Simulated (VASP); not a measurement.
A convergence study with VASP on CdSe (space group no. 186 when undisturbed): one setting is varied, all else stays as given below, so the limit is that of these other settings. One atom is moved off its site, so that forces are finite.

```
CELL_PARAMETERS angstrom
      2.14355    -3.71274     0.00000
      2.14355     3.71274     0.00000
      0.00000     0.00000     6.98897
ATOMIC_POSITIONS crystal
  Cd 0.66667 0.33333 0.50715
  Cd 0.33333 0.66667 0.00000
  Se 0.66667 0.33333 0.87600
  Se 0.33333 0.66667 0.37600
```

Level of theory: PBEsol GGA, VASP's PBE PAW potentials (set 64) (plane waves; VASP). The tightest run used: 720 eV cut-off, 7×7×4 Γ-centred mesh, Fermi-Dirac smearing of 0.050 eV, potentials Cd Se.

**Question.** The settings run are ENCUT = 105; ENCUT = 120; ENCUT = 135; ENCUT = 150; ENCUT = 165; ENCUT = 180; ENCUT = 210; ENCUT = 240; ENCUT = 270; ENCUT = 330; ENCUT = 360; ENCUT = 405; ENCUT = 450; ENCUT = 525; ENCUT = 600; ENCUT = 720. From which on does the stress (every component) stay within 0.5 GPa of the tightest run?

**Answer.** From ENCUT = 330 on: it is off by 0.20 there and by no more than 0.5 in any finer run, while ENCUT = 270 is off by 1.30.
| setting | E (eV/atom) | pressure (GPa) | plane waves | difference judged (GPa) |
|---|---|---|---|---|
| ENCUT = 105 | 26.1177 | -705.91 | 287 | 707.16 |
| ENCUT = 120 | 13.0287 | -525.13 | 340 | 526.19 |
| ENCUT = 135 | 5.0761 | -361.24 | 406 | 362.35 |
| ENCUT = 150 | 1.1852 | -237.81 | 482 | 239.15 |
| ENCUT = 165 | -1.0372 | -149.47 | 549 | 150.49 |
| ENCUT = 180 | -2.1999 | -90.36 | 628 | 91.46 |
| ENCUT = 210 | -2.9258 | -29.56 | 782 | 30.70 |
| ENCUT = 240 | -3.0608 | -7.09 | 966 | 8.09 |
| ENCUT = 270 | -3.0805 | -0.32 | 1134 | 1.30 |
| ENCUT = 330 | -3.0832 | 0.79 | 1536 | 0.20 |
| ENCUT = 360 | -3.0828 | 0.57 | 1762 | 0.42 |
| ENCUT = 405 | -3.0834 | 0.64 | 2076 | 0.35 |
| ENCUT = 450 | -3.0838 | 0.87 | 2440 | 0.12 |
| ENCUT = 525 | -3.0841 | 0.99 | 3054 | 0.00 |
| ENCUT = 600 | -3.0841 | 0.94 | 3748 | 0.04 |
| ENCUT = 720 | -3.0843 | 0.99 | 4914 | 0.00 |

Left out are rungs that failed or repeat a setting and relaxations that didn't move; long series are thinned to 24 rows.

The structure is a typed CdSe crystal (space group no. 186). The cell was not relaxed at this level, it is distorted from the ideal structure.
